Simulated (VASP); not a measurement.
Output of a VASP run:

### OSZICAR
```
       N       E                     dE             d eps       ncg     rms          rms(c)
DAV:   1    -0.316975892097E+01   -0.31698E+01   -0.45761E-06   448   0.452E-03    0.565E-04
DAV:   2    -0.316975891249E+01    0.84883E-08   -0.28325E-07   466   0.187E-03    0.341E-04
DAV:   3    -0.316975892204E+01   -0.95574E-08   -0.79537E-08   418   0.105E-03    0.156E-04
DAV:   4    -0.316975893057E+01   -0.85251E-08   -0.24605E-08   358   0.648E-04
   1 F= -.31697589E+01 E0= -.31688388E+01  d E =-.276031E-02
```

OUTCAR:
```
------------------------ aborting loop because EDIFF is reached ----------------------------------------
  FORCE on cell =-STRESS in cart. coord.  units (eV):
  Direction    XX          YY          ZZ          XY          YZ          ZX
  --------------------------------------------------------------------------------------
  Total       -0.2092477     -0.1815815      0.1458409      0.0391259     -0.0000000      0.0000000
  in kB       -0.3855718     -0.3345924      0.2687347      0.0720956     -0.0000000      0.0000000
  external PRESSURE =      -0.1504765 kB  Pullay stress =       0.0000000 kB
  volume of cell :      869.49
      direct lattice vectors                 reciprocal lattice vectors
     5.325688519  0.000000000  0.000000000     0.187769149  0.066386409  0.000000000
    -1.775229170  5.021107108  0.000000000     0.000000000  0.199159265  0.000000000
     0.000000000  0.000000000 32.515531895     0.000000000  0.000000000  0.030754533
 POSITION                                       TOTAL-FORCE (eV/Angst)
 -----------------------------------------------------------------------------------
      3.55046      1.25528      9.73515         0.000000      0.000000     -0.014143
      0.00000      3.76583     14.08355         0.000000      0.000000      0.000975
      3.55046      1.25528     18.43198        -0.000000      0.000000     -0.000975
      0.00000      3.76583     22.78038        -0.000000      0.000000      0.014143
 -----------------------------------------------------------------------------------
    total drift:                               -0.000000      0.000000     -0.000000
  FREE ENERGIE OF THE ION-ELECTRON SYSTEM (eV)
  ---------------------------------------------------
  free  energy   TOTEN  =        -3.1697589306 eV

  energy  without entropy=       -3.1669986235  energy(sigma->0) =       -3.16883883

 total charge

# of ion       s       p       d       tot
------------------------------------------
    1        1.864   4.681   0.007   6.552
    2        1.862   4.683   0.009   6.554
    3        1.862   4.683   0.009   6.554
    4        1.864   4.681   0.007   6.552
--------------------------------------------------
tot          7.452  18.727   0.032  26.211
```
(Selected blocks of OUTCAR.)

POSCAR:
```
Cs(110) slab
1
    5.3256885187     0.0000000000     0.0000000000
   -1.7752291702     5.0211071082     0.0000000000
    0.0000000000     0.0000000000    32.5155318952
Cs
4
Direct
  0.7500000000   0.2500000000   0.2994000000
  0.2500000000   0.7500000000   0.4331330000
  0.7500000000   0.2500000000   0.5668670000
  0.2500000000   0.7500000000   0.7006000000
```

Problem. Write an INCAR and KPOINTS that could have produced this output.

Solution. This is not unique; one that fits is the input of the run itself, PBE GGA, plane waves, VASP's PBE PAW potentials (set 64).

INCAR:
```
SYSTEM = Cs(110) slab
PREC = Normal
ENCUT = 400
EDIFF = 1E-6
NELM = 100
ALGO = Normal
LREAL = .FALSE.
LASPH = .TRUE.
ISMEAR = 1
SIGMA = 0.1
GGA = PE
LMAXMIX = 4
LWAVE = .FALSE.
LCHARG = .FALSE.
NELMIN = 4
LDIPOL = .TRUE.
IDIPOL = 3
DIPOL = 0.5 0.5 0.5
LVHAR = .TRUE.
LORBIT = 11
```

KPOINTS:
```
Automatic mesh
0
Gamma
6 6 1
0 0 0
```

POTCAR, in this order: Cs_sv (PBE.64 set). Program: vasp_std. Read from the step before: WAVECAR.

The cell is a thin slab with vacuum, built from Cs (bcc): (110) face.
